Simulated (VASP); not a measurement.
# KWBr3 (Pm-3m) in VASP: further runs

The runs below take KWBr3 through single point, relaxation of cell and atoms, with LDA.

Program: VASP 6.6.1. These are calculated values, not measurements. Logs are shortened: lines on timing, memory, paths and dates and some standing lists are left out, and cuts for length are marked.

### 1 The crystal as given

Symmetry: Pm-3m, No. 221, cubic system. The conventional cell has a = 5.065 Å, b = 5.065 Å, c = 5.065 Å, α = 90.00°, β = 90.00°, γ = 90.00°. K (site symmetry m-3m) has 12 Br at 3.58 Å as nearest neighbours. W (site symmetry m-3m) is surrounded by 6 Br at 2.53 Å. Br (site symmetry 4/mmm) has 2 W at 2.53 Å as nearest neighbours.

The cell was built by a generator and needn't be a form met in nature.

### 2 Single point, LDA

INCAR

```
  ALGO = Normal
  EDIFF = 1E-6
  ENCUT = 520
  ISIF = 2
  ISMEAR = -1
  LASPH = T
  LCHARG = F
  LREAL = F
  LWAVE = F
  NBANDS = 30
  NELM = 60
  PREC = Accurate
  SIGMA = 0.02
```

KPOINTS

```
k-points
0
Gamma
  4 4 4
```

POSCAR

```
KWBr3
1.0
    5.0653437105      0.0000000000      0.0000000000
    0.0000000000      5.0653437105      0.0000000000
    0.0000000000      0.0000000000      5.0653437105
K W Br
1 1 3
Direct
    0.0000000000      0.0000000000      0.0000000000
    0.5000000000      0.5000000000      0.5000000000
    0.5000000000      0.5000000000      0.0000000000
    0.5000000000      0.0000000000      0.5000000000
    0.0000000000      0.5000000000      0.5000000000
```

Potentials or basis: VASP PAW LDA potentials, release 64 (K_sv, W_sv, Br).

Run with:

```bash
> cat potpaw_LDA.64/K_sv/POTCAR potpaw_LDA.64/W_sv/POTCAR potpaw_LDA.64/Br/POTCAR > POTCAR
> mpirun -np 1 vasp_std > vasp.out
```

OUTCAR:

```text
EDIFF = 1E-6
   ENCUT = 520
   ISIF = 2
   ISMEAR = -1
   LASPH = T
   LREAL = F
   NELM = 60
   PREC = Accurate

 ion  position               nearest neighbor table
   1  0.000  0.000  0.000-
   2  0.500  0.500  0.500-   3 2.53   4 2.53   5 2.53   3 2.53   4 2.53   5 2.53
   3  0.500  0.500  0.000-   2 2.53   2 2.53
   4  0.500  0.000  0.500-   2 2.53   2 2.53
   5  0.000  0.500  0.500-   2 2.53   2 2.53

  LATTYP: Found a simple cubic cell.
 ALAT       =     5.0653437105

  Lattice vectors:

 A1 = (   5.0653437105,   0.0000000000,   0.0000000000)
 A2 = (   0.0000000000,   5.0653437105,   0.0000000000)
 A3 = (   0.0000000000,   0.0000000000,   5.0653437105)

Analysis of symmetry for initial positions (statically):
=====================================================================
 Subroutine PRICEL returns:
 Original cell was already a primitive cell.

 Routine SETGRP: Setting up the symmetry group for a
 simple cubic supercell.

 Subroutine GETGRP returns: Found 48 space group operations
 (whereof 48 operations were pure point group operations)
 out of a pool of 48 trial point group operations.

The static configuration has the point symmetry O_h .

Analysis of symmetry for dynamics (positions and initial velocities):
=====================================================================
 Subroutine PRICEL returns:
 Original cell was already a primitive cell.

 Routine SETGRP: Setting up the symmetry group for a
 simple cubic supercell.

 Subroutine GETGRP returns: Found 48 space group operations
 (whereof 48 operations were pure point group operations)
 out of a pool of 48 trial point group operations.

The dynamic configuration has the point symmetry O_h .

 Subroutine INISYM returns: Found 48 space group operations
 (whereof 48 operations are pure point group operations),
 and found     1 'primitive' translations

----------------------------------------------------------------------------------------

                                     Primitive cell

  volume of cell :     129.9651

  direct lattice vectors                    reciprocal lattice vectors
     5.065343710  0.000000000  0.000000000     0.197419969  0.000000000  0.000000000
     0.000000000  5.065343710  0.000000000     0.000000000  0.197419969  0.000000000
     0.000000000  0.000000000  5.065343710     0.000000000  0.000000000  0.197419969

  length of vectors
     5.065343710  5.065343710  5.065343710     0.197419969  0.197419969  0.197419969

  position of ions in fractional coordinates (direct lattice)
     0.000000000  0.000000000  0.000000000
     0.500000000  0.500000000  0.500000000
     0.500000000  0.500000000  0.000000000
     0.500000000  0.000000000  0.500000000
     0.000000000  0.500000000  0.500000000

  ion indices of the primitive-cell ions
   primitive index   ion index
                 1           1
                 2           2
                 3           3
                 4           4
                 5           5

----------------------------------------------------------------------------------------

 KPOINTS: k-points

Automatic generation of k-mesh.
 Grid dimensions read from file:
 generate k-points for:    4    4    4

 Generating k-lattice:

  Cartesian coordinates                     Fractional coordinates (reciprocal lattice)
     0.049354992  0.000000000  0.000000000     0.250000000  0.000000000  0.000000000
     0.000000000  0.049354992  0.000000000     0.000000000  0.250000000  0.000000000
     0.000000000  0.000000000  0.049354992     0.000000000  0.000000000  0.250000000

  Length of vectors
     0.049354992  0.049354992  0.049354992

  Shift w.r.t. Gamma in fractional coordinates (k-lattice)
     0.000000000  0.000000000  0.000000000

 Subroutine IBZKPT returns following result:
 ===========================================

 Found     10 irreducible k-points:

 Following reciprocal coordinates:
            Coordinates               Weight
  0.000000  0.000000  0.000000      1.000000
  0.250000  0.000000  0.000000      6.000000
  0.500000  0.000000  0.000000      3.000000
  0.250000  0.250000  0.000000     12.000000
  0.500000  0.250000  0.000000     12.000000
  0.500000  0.500000  0.000000      3.000000
  0.250000  0.250000  0.250000      8.000000
  0.500000  0.250000  0.250000     12.000000
  0.500000  0.500000  0.250000      6.000000
  0.500000  0.500000  0.500000      1.000000
   k-points           NKPTS =     10   k-points in BZ     NKDIM =     10   number of bands    NBANDS=     30
   number of dos      NEDOS =    301   number of ions     NIONS =      5
   total plane-waves  NPLWV =  64000
   dimension x,y,z NGX =    40 NGY =   40 NGZ =   40
   dimension x,y,z NGXF=    80 NGYF=   80 NGZF=   80
   ions per type =               1   1   3
   NGX,Y,Z   is equivalent  to a cutoff of  13.13, 13.13, 13.13 a.u.
   NGXF,Y,Z  is equivalent  to a cutoff of  26.26, 26.26, 26.26 a.u.
 SYSTEM =  unknown system
   PREC   = accura    normal or accurate (medium, high low for compatibility)
   ISTART =      0    job   : 0-new  1-cont  2-samecut
   ICHARG =      2    charge: 1-file 2-atom 10-const
   ISPIN  =      1    spin polarized calculation?
   LNONCOLLINEAR =      F non collinear calculations
   LSORBIT =      F    spin-orbit coupling
   LASPH  =      T    aspherical Exc in radial PAW
   ENCUT  =  520.0 eV  38.22 Ry    6.18 a.u.   9.42  9.42  9.42*2*pi/ulx,y,z
   NELM   =     60;   NELMIN=  2; NELMDL= -5     # of ELM steps
   EDIFF  = 0.1E-05   stopping-criterion for ELM
   LREAL  =      F    real-space projection
   EDIFFG = 0.1E-04   stopping-criterion for IOM
   NSW    =      0    number of steps for IOM
   IBRION =     -1    ionic relax: 0-MD 1-quasi-New 2-CG
   NFREE  =      0    steps in history (QN), initial steepest desc. (CG)
   ISIF   =      2    stress and relaxation
   ISYM   =      2    0-nonsym 1-usesym 2-fastsym
   POTIM  = 0.5000    time-step for ionic-motion
   TEBEG  =    0.0;   TEEND  =   0.0 temperature during run
   PSTRESS=    0.0 pullay stress
   NELECT =      44.0000    total number of electrons
   NUPDOWN=      -1.0000    fix difference up-down
   EMIN   =  10.00;   EMAX   =-10.00  energy-range for DOS
   EFERMI =   0.00;   METHOD = LEGACY
   ISMEAR =    -1;   SIGMA  =   0.02  broadening in eV -4-tet -1-fermi 0-gaus
   EFERMI_NEDOS =   21; number of points for ismear=-14 and -15
   IALGO  =     38    algorithm
   IMIX   =      4    mixing-type and parameters
     AMIX     =   0.40;   BMIX     =  1.00
     AMIX_MAG =   1.60;   BMIX_MAG =  1.00
  volume/ion in A,a.u.               =      25.99       175.41
  Fermi-wavevector in a.u.,A,eV,Ry     =   1.140994  2.156167 17.712989  1.301868
  Thomas-Fermi vector in A             =   2.277695
   LORBIT       =      0    0 simple, 1 ext, 2 COOP (PROOUT), +10 PAW based schemes
   GGA     = CA    functional components
   LHFCALC =     F    Hartree Fock is set to
   AEXX    =    0.0000 exact exchange contribution
   IVDW    =     0    specifies the selected vdW correction
   LEPSILON=     F    determine dielectric tensor
   LRPA    =     F    only Hartree local field effects (RPA)
 non-spin polarized calculation
  energy-cutoff  :      520.00
  volume of cell :      129.97
 maximum number of plane-waves:      3532
 NGX is ok and might be reduce to    40
   NGX = 19   NGY = 19   NGZ = 19

 number of electron      43.9999997 magnetization

 Free energy of the ion-electron system (eV)
  ---------------------------------------------------
  ext. energy  EPLUGINS =         0.00000000
  ---------------------------------------------------
  free energy    TOTEN  =       -23.08736205 eV

  energy without entropy =      -23.07386652  energy(sigma->0) =      -23.08061428

 E-fermi :   4.7358     XC(G=0):  -9.5640

 val. band max:        4.5687812461   @ k =   0.5000   0.0000   0.0000
 cond. band min:       4.7474691617   @ k =   0.2500   0.2500   0.0000
 fundamental gap:      0.1786879155
 Fermi energy:         4.7358234494

 k-point     1 :       0.0000    0.0000    0.0000
  band No.  band energies     occupation
      1     -69.3967      2.00000
      2     -33.9615      2.00000
      3     -33.9615      2.00000
      4     -33.9615      2.00000
      5     -26.7187      2.00000
      6     -13.1090      2.00000
[... 22 lines left out ...]
     29       7.1850      0.00000
     30       9.3167      0.00000

 k-point     2 :       0.2500    0.0000    0.0000
  band No.  band energies     occupation
      1     -69.3967      2.00000
      2     -33.9631      2.00000
      3     -33.9615      2.00000
      4     -33.9615      2.00000
      5     -26.7183      2.00000
      6     -12.9922      2.00000
[... 22 lines left out ...]
     29       7.9839      0.00000
     30       9.1347      0.00000

 k-point     3 :       0.5000    0.0000    0.0000
  band No.  band energies     occupation
      1     -69.3967      2.00000
      2     -33.9646      2.00000
      3     -33.9614      2.00000
      4     -33.9614      2.00000
      5     -26.7180      2.00000
      6     -12.8731      2.00000
[... 22 lines left out ...]
     29       9.0428      0.00000
     30      10.4557      0.00000

 k-point     4 :       0.2500    0.2500    0.0000
  band No.  band energies     occupation
      1     -69.3967      2.00000
      2     -33.9630      2.00000
      3     -33.9630      2.00000
      4     -33.9614      2.00000
      5     -26.7180      2.00000
      6     -12.8611      2.00000
[... 154 lines left out ...]
     29       9.3422      0.00000
     30       9.7349      0.00000

 k-point     9 :       0.5000    0.5000    0.2500
  band No.  band energies     occupation
      1     -69.3967      2.00000
      2     -33.9644      2.00000
      3     -33.9644      2.00000
      4     -33.9628      2.00000
      5     -26.7170      2.00000
      6     -12.3761      2.00000
[... 22 lines left out ...]
     29       9.8075      0.00000
     30      10.0831      0.00000

 k-point    10 :       0.5000    0.5000    0.5000
  band No.  band energies     occupation
      1     -69.3967      2.00000
      2     -33.9643      2.00000
      3     -33.9643      2.00000
      4     -33.9643      2.00000
      5     -26.7167      2.00000
      6     -12.2071      2.00000
[... 22 lines left out ...]
     29       9.8146      0.00000
     30      10.4289      0.00000

------------------------ aborting loop because EDIFF is reached ----------------------------------------

  FORCE on cell =-STRESS in cart. coord.  units (eV):
  Direction    XX          YY          ZZ          XY          YZ          ZX
  --------------------------------------------------------------------------------------
  -------------------------------------------------------------------------------------
  Total        0.1525717      0.1525717      0.1525717      0.0000000     -0.0000000      0.0000000
  in kB        1.8808658      1.8808658      1.8808658      0.0000000     -0.0000000      0.0000000
  external PRESSURE =       1.8808658 kB  Pullay stress =       0.0000000 kB

 VOLUME and BASIS-vectors are now :
 -----------------------------------------------------------------------------
  energy-cutoff  :      520.00
  volume of cell :      129.97
      direct lattice vectors                 reciprocal lattice vectors
     5.065343710  0.000000000  0.000000000     0.197419969  0.000000000  0.000000000
     0.000000000  5.065343710  0.000000000     0.000000000  0.197419969  0.000000000
     0.000000000  0.000000000  5.065343710     0.000000000  0.000000000  0.197419969

 POSITION                                       TOTAL-FORCE (eV/Angst)
 -----------------------------------------------------------------------------------
      0.00000      0.00000      0.00000         0.000000      0.000000      0.000000
      2.53267      2.53267      2.53267         0.000000      0.000000      0.000000
      2.53267      2.53267      0.00000         0.000000      0.000000      0.000000
      2.53267      0.00000      2.53267         0.000000      0.000000      0.000000
      0.00000      2.53267      2.53267         0.000000      0.000000      0.000000
 -----------------------------------------------------------------------------------
    total drift:                               -0.000000      0.000000     -0.000000

  FREE ENERGIE OF THE ION-ELECTRON SYSTEM (eV)
  ---------------------------------------------------
  free  energy   TOTEN  =       -23.0873620453 eV

  energy  without entropy=      -23.0738665223  energy(sigma->0) =      -23.08061428
```

It took 13 s on 1 thread of Intel Xeon 6975P-C (Granite Rapids), shared host; peak memory 0.21 GiB.

Results:

```yaml
Free_energy: -23.0874 eV
Pressure: 0.2 GPa
Band_gap_on_the_k_mesh: none (metal or under the smearing width)
```

### 3 Relaxation of cell and atoms, LDA

This run uses another cell than the first one, of 36.32 Å³/atom, 1.397 times its volume.

INCAR

```
SYSTEM = KWBr3
  PREC = Accurate
  ENCUT = 600
  EDIFF = 1E-6
  ISMEAR = -1
  SIGMA = 0.02
  LREAL = .False.
  LASPH = .True.
  NELM = 80
  ALGO = Normal
  ISIF = 3
  LWAVE = .False.
  LCHARG = .False.
  IBRION = 2
  NSW = 100
  EDIFFG = -0.01
```

KPOINTS

```
regular mesh
0
Gamma
  4 4 4
  0 0 0
```

Changes to POSCAR since step 2:

```diff
@@ -2,5 +2,5 @@
 1.0
-    5.0653437105      0.0000000000      0.0000000000
-    0.0000000000      5.0653437105      0.0000000000
-    0.0000000000      0.0000000000      5.0653437105
+    5.6628000000      0.0000000000      0.0000000000
+    0.0000000000      5.6628000000      0.0000000000
+    0.0000000000      0.0000000000      5.6628000000
 K W Br
```

Potentials or basis: VASP PAW LDA potentials, release 64 (K_sv, W_sv, Br).

Run with:

```bash
> cat potpaw_LDA.64/K_sv/POTCAR potpaw_LDA.64/W_sv/POTCAR potpaw_LDA.64/Br/POTCAR > POTCAR
> mpirun -np 1 vasp_std > vasp.out
```

It took 90 s on 1 thread of Intel Xeon 6975P-C (Granite Rapids), shared host; peak memory 0.3 GiB.

It converged, with:

```
Free energy                            : -23.0907 eV
Relaxed volume                         : 26.09 Å³/atom
Relaxed cell                           : a = 5.071 Å, b = 5.071 Å, c = 5.071 Å, α = 90.00°, β = 90.00°, γ = 90.00°
Space group after relaxing (to 0.05 Å) : Pm-3m (No. 221)
Energy gained by relaxing              : 353.9 meV/atom
Ionic steps                            : 6
Pressure after relaxing                : 0.0 GPa
Band gap on the k mesh                 : none (metal or under the smearing width)
```

The path:
```tsv
step	energy change (eV)	largest force (eV/Å)	pressure (GPa)	volume (Å³)
1	0.0000	0.0000	-7.50	181.59
2	-1.6501	0.0000	-3.57	140.46
3	-1.7692	0.0000	-0.20	130.90
4	-1.7693	0.0000	0.19	130.00
5	-1.7695	0.0000	-0.06	130.62
6	-1.7695	0.0000	0.00	130.43
```

Final structure:
```yaml
crystal:
  lattice:
    - [5.07143, 0.00000, 0.00000]
    - [0.00000, 5.07143, 0.00000]
    - [0.00000, 0.00000, 5.07143]
  atoms:
    - { symbol: K, position: [0.00000, 0.00000, 0.00000] }
    - { symbol: W, position: [0.50000, 0.50000, 0.50000] }
    - { symbol: Br, position: [0.50000, 0.50000, 0.00000] }
    - { symbol: Br, position: [0.50000, 0.00000, 0.50000] }
    - { symbol: Br, position: [0.00000, 0.50000, 0.50000] }
```

Levels at points of the mesh, in eV from the Fermi level:
```
           k point  band 18  band 19  band 20  band 21  band 22  band 23  band 24  band 25
(0.00, 0.00, 0.00)    -3.89    -3.89    -3.89    -1.83    -1.83    -1.83    -0.18    -0.18
(0.50, 0.00, 0.00)    -4.74    -4.11    -4.11    -1.76    -0.16     0.05     0.05     0.33
(0.50, 0.50, 0.00)    -4.99    -4.99    -3.36     0.04     0.06     0.06     0.56     3.85
(0.50, 0.50, 0.50)    -3.33    -3.33    -3.33     0.66     0.66     0.66     1.75     3.01
```

Caveat: the volume moved by over 15 % at a fixed basis, so the end points are rough. The run has no spin-orbit coupling, so splittings on W are missing.
